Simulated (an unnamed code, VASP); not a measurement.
# Hf2NF2 in two plane-wave programs, part 3 of 3

One calculation is typed for both programs; each brings its own data sets. How far apart do they land? The cell is taken from a series of runs on this material, whose earlier steps may have relaxed, scaled, displaced or heated it; both programs get it as it stands.

VASP 6.6.1 and the unnamed code.

So far: Set-up; VASP: zone-centre phonons, PBEsol.

## 3. The unnamed code: zone-centre phonons, PBEsol

Level of this step: the unnamed code beside VASP: Kohn-Sham DFT, plane waves, PBEsol (unnamed code).

The unnamed code runs on its default PAW (the set named soft_2) files.

The same cell, functional, mesh and smearing now go to the unnamed code, which takes its cutoff from its data sets.

The input, input.yaml:

```yaml
crystal:
  lattice:
    - [3.218731327, 0.0, 0.0]
    - [-1.6093656635, 2.7875030971, 0.0]
    - [0.0, 0.0, 33.2]
  atoms:
    - { symbol: "N", position: [0.0, 0.0, 0.3012048193] }
    - { symbol: Hf, position: [0.3333333333, 0.6666666667, 0.3355722146] }
    - { symbol: Hf, position: [0.6666666667, 0.3333333333, 0.2668374239] }
    - { symbol: F, position: [0.6666666667, 0.3333333333, 0.3755645556] }
    - { symbol: F, position: [0.3333333333, 0.6666666667, 0.2268450829] }
  periodic: [true, true, false]
kpoints:
  mp_grid: { grid: [12, 12, 1] }
hamiltonian:
  xc: pbesol
scf:
  occupations: { method: methfessel_paxton, width: 0.15 }
output:
  eigenvalues: true
phonons:
  method: dfpt
```

Started as:

```sh
dft run input.yaml --threads 8 --pin off --max-ram 14336MiB --backend cpu --events-out ev --progress --plain --runs-dir out
```

Numbers of over 12 decimals in the logs are rounded to 6 here.

The program printed:

```text
Warning: crystal.symmetry: narrowed to the stabiliser of the run's FFT grids — unitary ops 12 → 6. A phonons.method: dfpt run fills in the rows of the dynamical matrix that it does not solve by its symmetry operations, which is exact only for operations that map its FFT grids onto themselves: filled in by any other, the frequencies could depend on the order in which like atoms are typed, or, by more than the grids' own error, on where the crystal sits among the grids' points. Excluded: 6 operations. The run can therefore solve more perturbations, solve them on more k-points, or both, and cost more. [rest of the remark cut]
Engine: dft, aarch64-unknown-linux-gnu
Pseudopotentials: kind: paw
Pseudopotential: N, paw, valence charge 5, recommended cutoff 420 eV (normal), N.paw
Pseudopotential: Hf, paw, valence charge 26, recommended cutoff 420 eV (normal), Hf.paw
Pseudopotential: F, paw, valence charge 7, recommended cutoff 420 eV (normal), F.paw
Functional definition: PBEsol
  exchange = pbesol_x
  correlation = pbesol_c
Crystal: 5 atoms, lattice volume = 297.878 Å³
Basis set: ecut = 420 eV, 5931 PW (Γ), exchange–correlation on 48×48×450 points (8 copies of the dense FFT grid, shifted against one another)
Bands: 43, of which v1, the nominal top of the filled ones, is band 36 counted from 1 (35 counted from 0)
Symmetry: 12 space group operations
k-points: 43 of 144 (irreducible under 2 space group operations, time reversal used)
Non-local potential: N, projectors of the file, l = 0: 2, l = 1: 2, l = 2: 1
Non-local potential: Hf, projectors of the file, l = 0: 3, l = 1: 2, l = 2: 2, l = 3: 3
Non-local potential: F, projectors of the file, l = 0: 2, l = 1: 2, l = 2: 1
PAW form: soft (Blöchl's): semilocal exchange-correlation on the pseudo side does not see the compensation charge
PAW frozen core: N, regenerated for the run's functional, and the local potential with it (the file was generated under x = pbe(κ = 0.804, μ = 0.219515), c = pbe(β = 0.066725))
PAW frozen core: Hf, regenerated for the run's functional, and the local potential with it (the file was generated under x = pbe(κ = 0.804, μ = 0.219515), c = pbe(β = 0.066725))
PAW frozen core: F, regenerated for the run's functional, and the local potential with it (the file was generated under x = pbe(κ = 0.804, μ = 0.219515), c = pbe(β = 0.066725))
PAW one-centre angular grid: N, 110 points (default); XC on 64 Gauss nodes
PAW one-centre angular grid: Hf, 590 points (default); XC on 64 Gauss nodes
PAW one-centre angular grid: F, 110 points (default); XC on 64 Gauss nodes
Initial density: superposition of atomic densities (neutral atoms: chi_scale 0, normalization atom), corrected by the library's trained network
Initial wavefunctions: pseudopotential atomic-orbital guess
Functional: x = pbesol(κ = 0.804, μ = 0.123457), c = pbesol(β = 0.046)
SCF iter   1: F=—  HF=-33181.720333 eV  |F-HF|=—  |Δ(HF+E_count)|=         —  Δρ=4.19e-3  dr2=3.39e-2  ethr=1.77e-3  ⟨swp⟩=10.3  Hψ=10911  notcnv=0
preconditioner: auto → LDOS  [metal: Δε(μ)=0.067 eV  Ē_g=18.136 eV  σ=0.150 eV  W_gap=0.36  n_scr=22 (ndim 8)  ℏωp=17.6 eV  f_vac=0.784  D(μ)=2.10/eV (n_scr^D=10)  β→1.0]
SCF iter   2: F=—  HF=-33181.717642 eV  |F-HF|=—  |Δ(HF+E_count)|=   2.69e-3  S|Δr|=    0.00e0  Δρ=2.32e-3  dr2=9.84e-3  ethr=4.77e-5  ⟨swp⟩=4.0  Hψ=5532  notcnv=0  defer=23
SCF iter   3: F=—  HF=-33181.715249 eV  |F-HF|=—  |Δ(HF+E_count)|=   2.39e-3  S|Δr|=    0.00e0  Δρ=4.47e-4  dr2=3.31e-4  ethr=1.39e-5  ⟨swp⟩=3.0  Hψ=3645  notcnv=0  defer=23
SCF iter   4: F=—  HF=-33181.715217 eV  |F-HF|=—  |Δ(HF+E_count)|=   3.23e-5  S|Δr|=    0.00e0  Δρ=1.24e-4  dr2=4.30e-5  ethr=4.66e-7  ⟨swp⟩=3.7  Hψ=4822  notcnv=0  defer=23
SCF iter   5: F=—  HF=-33181.715173 eV  |F-HF|=—  |Δ(HF+E_count)|=   4.37e-5  S|Δr|=    0.00e0  Δρ=3.65e-5  dr2=2.65e-6  ethr=6.05e-8  ⟨swp⟩=3.4  Hψ=4754  notcnv=0  defer=23
SCF iter   6: F=—  HF=-33181.714993 eV  |F-HF|=—  |Δ(HF+E_count)|=   1.81e-4  S|Δr|=    0.00e0  Δρ=1.42e-5  dr2=4.77e-7  ethr=3.73e-9  ⟨swp⟩=3.6  Hψ=4650  notcnv=0  defer=23
SCF iter   7: F=—  HF=-33181.714993 eV  |F-HF|=—  |Δ(HF+E_count)|=   3.55e-7  S|Δr|=    0.00e0  Δρ=3.62e-6  dr2=4.59e-8  ethr=6.72e-10  ⟨swp⟩=2.9  Hψ=4071  notcnv=0  defer=20
SCF iter   8: F=—  HF=-33181.714993 eV  |F-HF|=—  |Δ(HF+E_count)|=   5.02e-8  S|Δr|=    0.00e0  Δρ=1.17e-6  dr2=2.73e-9  ethr=6.47e-11  ⟨swp⟩=3.8  Hψ=4957  notcnv=0  defer=18
SCF iter   9: F=—  HF=-33181.714993 eV  |F-HF|=—  |Δ(HF+E_count)|=   5.53e-8  S|Δr|=    0.00e0  Δρ=2.57e-7  dr2=2.66e-10  ethr=3.84e-12  ⟨swp⟩=3.4  Hψ=4325  notcnv=0  defer=18
SCF iter  10: F=—  HF=-33181.714993 eV  |F-HF|=—  |Δ(HF+E_count)|=  3.13e-10  S|Δr|=    0.00e0  Δρ=7.19e-8  dr2=1.62e-11  ethr=1.00e-12  ⟨swp⟩=3.1  Hψ=3309  notcnv=0  defer=17
SCF iter  11: F=-33181.714993 eV  HF=-33181.714993 eV  |F-HF|=1.02e-10  |Δ(HF+E_count)|=  1.02e-10  S|Δr|=    0.00e0  Δρ=3.03e-8  dr2=1.86e-12  ethr=1.00e-12  ⟨swp⟩=24.9  Hψ=18540  notcnv=0
SCF 1 converged in 11 iterations: F = -33181.714993 eV  dr2 = 1.86e-12
  greatest PAW one-centre occupation: 0.998 electrons in one spin orbital (limit 2), on the Hf atom at site 2 (counted from 0), in its partial waves of l = 3
DFPT response loops at Γ: preconditioner auto → none (partly filled bands, converged f_vac=0.786); β = 0.50; Broyden in place of MSR1
SCF converged after 11 iterations
Stability not checked: this state was not tested for a lower state beside it, because cold or Methfessel-Paxton smearing, or corrected tetrahedra, fill the levels in a way that the test cannot read (fill_not_monotonic; see scf.lower_state_search)
Free energy (F): -33181.714993 eV
Harris-Foulkes:  -33181.714993 eV  (|F-HF|=1.02e-10)
Internal energy: -33181.711219 eV  (E = F + TS)
E sigma→0 (E₀):  -33181.714050 eV
Entropy (-TS):   -0.003774 eV (-0.755 meV/atom)
Fermi energy:    -3.142693 eV
--- Per-component energies (eV) ---
  E_band       = -1502.588494
  E_kinetic    = 1398.164233
  E_local      = -343625.587713  (includes V_loc(G=0)·N_el)
  E_nonlocal   = -2283.992349
  E_hartree    = 170564.854944
  E_xc         = -814.092930
  E_vxc        = -813.785888  (∫ρ·V_xc dr)
  E_paw        = -14122.759766  (= ΣΔE_a)
  E_vpaw       = 2692.899118  (= ΣTr[D̂ρ^β])
  E_aug_tail   = 0.004168  (compensation charges beyond the density's cutoff)
  E_ewald      = 155699.083028
  E_core_change = 2.615167  (= ΣΔE_core)
  E_smearing   = -0.003774  (= −TS)
  E_closure    = 0.000000  (closes the sum)
  Σ components = -33181.714993   (vs F -33181.714993, Δ=0.00e0)
--- Band table (eV; the first three rows and the last of 43) ---
  k-point 0: bands = [... 32 lower, -9.0315, -9.0315, -3.7169, -3.7169, -3.1188, -2.7534, -2.2607, -0.8549 (-0.8550°), ... 3 higher]
  k-point 1: bands = [... 32 lower, -9.2131, -9.0664, -4.0626, -3.5525, -2.9058, -2.7090, -1.9227, -1.2924 (-1.2923°), ... 3 higher]
  k-point 2: bands = [... 32 lower, -9.4317, -9.1350, -4.6975, -3.0809, -2.8752, -2.1662, -1.6587, -1.0465 (-1.0465°), ... 3 higher]
  k-point 42: bands = [... 32 lower, -9.6934, -9.2750, -4.4060, -3.9785, -1.1242, -0.8161, -0.4630, 0.4790, ... 3 higher]
  ° read free of the cell's end (the report's vacuum.weakly_bound_levels)
--- Phonons (Γ-DFPT): 10 representative perturbations + reference, on 43 of 144 k-points (Σ response iterations 47) ---
  ASR residual: 4.639e-5 → 0.000e0 eV/Å²; symmetrization residual: 5.579e-6 eV/Å²
  The last average, over the group as it would stand without the narrowing to the FFT grids, took up to 3.287e-6 eV/Å² of the zone centre's force constants
  ASR residual per site (eV/Å²): 3.70e-6 1.29e-5 2.45e-5 4.64e-5 4.54e-5
  Γ frequencies (cm⁻¹): 0.00 0.00 0.00 127.76 127.76 182.67 231.50 231.50 238.74 238.74 388.43 405.74 495.42 653.49 653.49
  non-analytic LO–TO correction: not included (Born effective charges unavailable; polar crystals: no LO–TO splitting at Γ)
```

Wall time 88 s (8 threads of Arm Neoverse V2, shared host); peak memory 2.2 GiB.

The column dr2 measures how far the density is from self-consistency, as an energy; F and HF (Harris–Foulkes) agree once it is small.

## 4. Differences

Known differences besides the potentials themselves: the unnamed code cuts the interaction across the vacuum, VASP repeats the sheet without a dipole correction; the data sets hold 71 valence electrons in the unnamed code (on its default PAW (the set named soft_2) files) and 39 in VASP; the cutoff is 420 eV in the unnamed code and 600 eV in VASP; the unnamed code makes its cores anew for this functional, VASP keeps those of its PBE data sets. Total energies have different zeros and are not compared.

Both answers:

```csv
quantity,unnamed code,VASP,difference
optical mode 1 to 2 (cm⁻¹),127.8,127.3,+0.39 %
optical mode 3 (cm⁻¹),182.7,182.2,+0.24 %
optical mode 4 to 5 (cm⁻¹),231.5,227.1,+1.95 %
optical mode 6 to 7 (cm⁻¹),238.7,234.0,+2.01 %
optical mode 8 (cm⁻¹),388.4,384.8,+0.94 %
optical mode 9 (cm⁻¹),405.7,401.2,+1.14 %
optical mode 10 (cm⁻¹),495.4,496.7,-0.25 %
optical mode 11 to 12 (cm⁻¹),653.5,653.9,-0.06 %
```

Modes are paired by rising frequency, not by their patterns, so a pair may set unlike modes beside each other; they are those without the splitting of longitudinal modes. Where the cell holds vacuum, a pressure given here is an average over it and none of the material.

## 5. Results

| Item | Value |
| --- | --- |
| r.m.s. difference of the optical zone-centre modes, each program's sorted by frequency (zone-centre phonons, PBEsol) | 3.2 cm⁻¹ |
| difference in optical mode 6 to 7 (zone-centre phonons, PBEsol) | +2.0 % |

The r.m.s. difference of the optical zone-centre modes, each program's sorted by frequency is 3.2 cm⁻¹ (zone-centre phonons, PBEsol). The data sets hold unlike numbers of valence electrons (71 in the unnamed code and 39 in VASP), so part of the differences may come from the potentials. Among the rows given in per cent, the largest difference of the zone-centre phonons, PBEsol pair is in optical mode 6 to 7, +2.0 %. Such differences can come from data sets, numerical settings and the points named under the comparisons, not from the functional's error against experiment.

[Lines on the potential files, build, host, timing and source positions are cut from VASP's logs without a mark.]

[Logs are printed without paths, hosts, clocks, repeated set-up lines and the standing remarks that a program may print on its own settings, such as how far it seeks lower states.]

[Hosts, paths, dates, database ids (printed as entryN), source tags and the programs' standing remarks are cut or masked in the printed files.]

[VASP runs that did not converge can be left out without a line of their own.]
